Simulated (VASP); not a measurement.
Computed with TPSS meta-GGA, VASP's PBE PAW potentials (set 64) (plane waves; VASP).

VASP ran on this input.

INCAR:
```
ALGO = Normal
EDIFF = 1E-6
EDIFFG = -0.01
ENCUT = 520
IBRION = 2
ISIF = 3
ISMEAR = 0
LASPH = T
LCHARG = F
LMAXMIX = 4
LMIXTAU = T
LREAL = F
LWAVE = F
METAGGA = TPSS
NELM = 100
NSW = 60
PREC = Accurate
SIGMA = 0.05
SYSTEM = InP
```

POSCAR:
```
InP
1.0
  0.0000000000   2.9350000000   2.9350000000
  2.9350000000   0.0000000000   2.9350000000
  2.9350000000   2.9350000000   0.0000000000
In P
1 1
Cart
  0.0000000000   0.0000000000   0.0000000000
  1.4675000000   1.4675000000   1.4675000000
```

### KPOINTS
```
Automatic
0
gamma
7 7 7
0 0 0
```

POTCAR, in this order: In_d P (PBE.64 set). Program: vasp_std.

What VASP printed:

### OUTCAR
```
 ion  position               nearest neighbor table
   1  0.000  0.000  0.000-   2 2.54   2 2.54   2 2.54   2 2.54
   2  0.250  0.250  0.250-   1 2.54   1 2.54   1 2.54   1 2.54
  LATTYP: Found a face centered cubic cell.
 ALAT       =     5.8700000000
 Subroutine PRICEL returns:
 Original cell was already a primitive cell.
 Subroutine GETGRP returns: Found 24 space group operations
The static configuration has the point symmetry T_d .
The dynamic configuration has the point symmetry T_d .
 Subroutine INISYM returns: Found 24 space group operations
 Subroutine IBZKPT returns following result:
 Found     20 irreducible k-points:

 Following reciprocal coordinates:
            Coordinates               Weight
  0.000000  0.000000  0.000000      1.000000
  0.142857  0.000000  0.000000      8.000000
  0.285714  0.000000  0.000000      8.000000
  0.428571  0.000000  0.000000      8.000000
  0.142857  0.142857  0.000000      6.000000
  0.285714  0.142857  0.000000     24.000000
  0.428571  0.142857  0.000000     24.000000
 -0.428571  0.142857  0.000000     24.000000
 -0.285714  0.142857  0.000000     24.000000
 -0.142857  0.142857  0.000000     12.000000
  0.285714  0.285714  0.000000      6.000000
  0.428571  0.285714  0.000000     24.000000
 -0.428571  0.285714  0.000000     24.000000
 -0.285714  0.285714  0.000000     12.000000
  0.428571  0.428571  0.000000      6.000000
 -0.428571  0.428571  0.000000     12.000000
  0.428571  0.285714  0.142857     24.000000
 -0.428571  0.285714  0.142857     48.000000
 -0.428571  0.428571  0.142857     24.000000
 -0.285714  0.428571  0.142857     24.000000
   k-points           NKPTS =     20   k-points in BZ     NKDIM =     20   number of bands    NBANDS=     13
   number of dos      NEDOS =    301   number of ions     NIONS =      2
   total plane-waves  NPLWV =  32768
   dimension x,y,z NGX =    32 NGY =   32 NGZ =   32
   dimension x,y,z NGXF=    64 NGYF=   64 NGZF=   64
   ions per type =               1   1
   PREC   = accura    normal or accurate (medium, high low for compatibility)
   ISTART =      0    job   : 0-new  1-cont  2-samecut
   ICHARG =      2    charge: 1-file 2-atom 10-const
   ISPIN  =      1    spin polarized calculation?
   LNONCOLLINEAR =      F non collinear calculations
   LSORBIT =      F    spin-orbit coupling
   INIWAV =      1    electr: 0-lowe 1-rand  2-diag
   ENCUT  =  520.0 eV  38.22 Ry    6.18 a.u.   7.72  7.72  7.72*2*pi/ulx,y,z
   NELM   =    100;   NELMIN=  2; NELMDL= -5     # of ELM steps
   EDIFF  = 0.1E-05   stopping-criterion for ELM
   LREAL  =      F    real-space projection
   NLSPLINE    = F    spline interpolate recip. space projectors
   LMAXMIX     =    4 max onsite mixed and CHGCAR
   VOSKOWN=      0    Vosko Wilk Nusair interpolation
   EDIFFG = -.1E-01   stopping-criterion for IOM
   NSW    =     60    number of steps for IOM
   NBLOCK =      1;   KBLOCK =     60    inner block; outer block
   IBRION =      2    ionic relax: 0-MD 1-quasi-New 2-CG
   NFREE  =      1    steps in history (QN), initial steepest desc. (CG)
   ISIF   =      3    stress and relaxation
   ISYM   =      2    0-nonsym 1-usesym 2-fastsym
   TEIN   =    0.0    initial temperature
   TEBEG  =    0.0;   TEEND  =   0.0 temperature during run
   SMASS  =  -3.00    Nose mass-parameter (am)
   PSTRESS=    0.0 pullay stress
   NELECT =      18.0000    total number of electrons
   EFERMI =   0.00;   METHOD = LEGACY
   ISMEAR =     0;   SIGMA  =   0.05  broadening in eV -4-tet -1-fermi 0-gaus
   IALGO  =     38    algorithm
   LDIAG  =      T    sub-space diagonalisation (order eigenvalues)
   IMIX   =      4    mixing-type and parameters
     AMIX     =   0.40;   BMIX     =  1.00
     AMIX_MAG =   1.60;   BMIX_MAG =  1.00
...
```

**OSZICAR**
```
       N       E                     dE             d eps       ncg     rms          rms(c)
DAV:   1     0.980958632748E+02    0.98096E+02   -0.86605E+03   520   0.159E+03
DAV:   2    -0.163882305396E+02   -0.11448E+03   -0.10985E+03   530   0.324E+02
DAV:   3    -0.239086177609E+02   -0.75204E+01   -0.74691E+01   660   0.907E+01
DAV:   4    -0.240985820972E+02   -0.18996E+00   -0.18977E+00   611   0.154E+01
DAV:   5    -0.241066723210E+02   -0.80902E-02   -0.80897E-02   751   0.295E+00    0.692E+00
DAV:   6    -0.212657435247E+02    0.28409E+01   -0.60509E+00   545   0.438E+01    0.304E+00
DAV:   7    -0.212233992274E+02    0.42344E-01   -0.36586E-01   715   0.670E+00    0.197E+00
DAV:   8    -0.210729877112E+02    0.15041E+00   -0.38367E-01   525   0.579E+00    0.138E+00
DAV:   9    -0.212296856082E+02   -0.15670E+00   -0.16796E-01   530   0.426E+00    0.775E-01
DAV:  10    -0.211695580536E+02    0.60128E-01   -0.11151E-01   533   0.377E+00    0.646E-01
DAV:  11    -0.212249069677E+02   -0.55349E-01   -0.13394E-02   570   0.116E+00    0.137E-01
DAV:  12    -0.212471735925E+02   -0.22267E-01   -0.14075E-02   553   0.122E+00    0.759E-02
DAV:  13    -0.212478057726E+02   -0.63218E-03   -0.23860E-03   655   0.562E-01    0.186E-01
DAV:  14    -0.212472791403E+02    0.52663E-03   -0.96803E-04   543   0.407E-01    0.449E-02
DAV:  15    -0.212480858889E+02   -0.80675E-03   -0.39631E-04   550   0.238E-01    0.260E-02
DAV:  16    -0.212483021971E+02   -0.21631E-03   -0.87870E-05   630   0.174E-01    0.397E-02
DAV:  17    -0.212483314495E+02   -0.29252E-04   -0.14929E-05   565   0.549E-02    0.319E-02
DAV:  18    -0.212483380296E+02   -0.65801E-05   -0.22268E-06   535   0.135E-02    0.269E-02
DAV:  19    -0.212483406888E+02   -0.26592E-05   -0.12401E-06   410   0.235E-02    0.163E-02
DAV:  20    -0.212483444195E+02   -0.37307E-05   -0.62033E-06   635   0.314E-02    0.298E-03
DAV:  21    -0.212483443772E+02    0.42331E-07   -0.35201E-07   290   0.480E-03
   1 F= -.21248344E+02 E0= -.21248344E+02  d E =-.212483E+02
       N       E                     dE             d eps       ncg     rms          rms(c)
DAV:   1    -0.217403811850E+02   -0.49204E+00   -0.14236E+01   655   0.893E+01    0.426E+00
DAV:   2    -0.213290691847E+02    0.41131E+00   -0.87154E-01   675   0.227E+01    0.169E+00
DAV:   3    -0.212557811388E+02    0.73288E-01   -0.23158E-01   630   0.112E+01    0.354E-01
DAV:   4    -0.212503207578E+02    0.54604E-02   -0.46784E-02   520   0.216E+00    0.221E-01
DAV:   5    -0.212596677653E+02   -0.93470E-02   -0.50935E-03   520   0.102E+00    0.173E-01
DAV:   6    -0.212583399180E+02    0.13278E-02   -0.99700E-04   800   0.516E-01    0.948E-02
DAV:   7    -0.212599766785E+02   -0.16368E-02   -0.12720E-03   530   0.585E-01    0.340E-02
DAV:   8    -0.212598516313E+02    0.12505E-03   -0.22758E-04   520   0.244E-01    0.295E-02
DAV:   9    -0.212600166131E+02   -0.16498E-03   -0.15577E-04   540   0.202E-01    0.848E-03
DAV:  10    -0.212600500474E+02   -0.33434E-04   -0.25657E-05   520   0.577E-02    0.577E-03
DAV:  11    -0.212600537110E+02   -0.36636E-05   -0.82755E-06   560   0.397E-02    0.323E-03
DAV:  12    -0.212600581290E+02   -0.44180E-05   -0.39199E-06   610   0.271E-02    0.942E-04
DAV:  13    -0.212600603270E+02   -0.21981E-05   -0.31160E-07   340   0.952E-03    0.852E-04
DAV:  14    -0.212600598324E+02    0.49462E-06   -0.67460E-08   275   0.455E-03
   2 F= -.21260060E+02 E0= -.21260060E+02  d E =-.117155E-01
       N       E                     dE             d eps       ncg     rms          rms(c)
DAV:   1    -0.213222958335E+02   -0.62236E-01   -0.15625E+00   650   0.269E+01    0.156E+00
DAV:   2    -0.212709933560E+02    0.51302E-01   -0.11503E-01   665   0.909E+00    0.562E-01
DAV:   3    -0.212634080381E+02    0.75853E-02   -0.22480E-02   630   0.361E+00    0.153E-01
DAV:   4    -0.212630239707E+02    0.38407E-03   -0.52282E-03   530   0.785E-01    0.957E-02
DAV:   5    -0.212639356484E+02   -0.91168E-03   -0.74411E-04   540   0.407E-01    0.684E-02
DAV:   6    -0.212637517751E+02    0.18387E-03   -0.23892E-04   760   0.251E-01    0.250E-02
DAV:   7    -0.212639828601E+02   -0.23108E-03   -0.14362E-04   560   0.200E-01    0.130E-02
DAV:   8    -0.212639851539E+02   -0.22938E-05   -0.12793E-05   565   0.531E-02    0.874E-03
DAV:   9    -0.212639845574E+02    0.59643E-06   -0.10609E-05   530   0.478E-02    0.290E-03
DAV:  10    -0.212639872388E+02   -0.26813E-05   -0.18417E-06   522   0.148E-02    0.160E-03
DAV:  11    -0.212639857386E+02    0.15001E-05   -0.11376E-06   384   0.150E-02    0.639E-04
DAV:  12    -0.212639874916E+02   -0.17530E-05   -0.47762E-07   365   0.110E-02    0.335E-04
DAV:  13    -0.212639875982E+02   -0.10659E-06   -0.32219E-08   260   0.274E-03
   3 F= -.21263988E+02 E0= -.21263988E+02  d E =-.156432E-01
```

### OUTCAR
```
------------------------ aborting loop because EDIFF is reached ----------------------------------------
  FORCE on cell =-STRESS in cart. coord.  units (eV):
  Direction    XX          YY          ZZ          XY          YZ          ZX
  --------------------------------------------------------------------------------------
  Total        0.0015860      0.0015860      0.0015860      0.0000000      0.0000000      0.0000000
  in kB        0.0483392      0.0483392      0.0483392      0.0000000      0.0000000      0.0000000
  external PRESSURE =       0.0483392 kB  Pullay stress =       0.0000000 kB
  volume of cell :       52.57
      direct lattice vectors                 reciprocal lattice vectors
     0.000000000  2.973214035  2.973214035    -0.168168182  0.168168182  0.168168182
     2.973214035  0.000000000  2.973214035     0.168168182 -0.168168182  0.168168182
     2.973214035  2.973214035 -0.000000000     0.168168182  0.168168182 -0.168168182
  FREE ENERGIE OF THE ION-ELECTRON SYSTEM (eV)
  ---------------------------------------------------
  free  energy   TOTEN  =       -21.2639875982 eV

  energy  without entropy=      -21.2639875982  energy(sigma->0) =      -21.26398760

 reached required accuracy - stopping structural energy minimisation
```
(Selected blocks of OUTCAR.)

CONTCAR:
```
InP
   1.00000000000000
     0.0000000000000000    2.9732140351662899    2.9732140351662899
     2.9732140351662899    0.0000000000000000    2.9732140351662899
     2.9732140351662899    2.9732140351662899   -0.0000000000000000
  In              P
     1     1
Direct
     0.0000000000000000    0.0000000000000000    0.0000000000000000
     0.2500000000000000    0.2500000000000000    0.2500000000000000
```

Energy and stress use the plane-wave basis of the starting cell.

The compound is InP in the zinc blende structure. This run relaxes it. Symmetry was kept, so distortions that lower it aren't found.
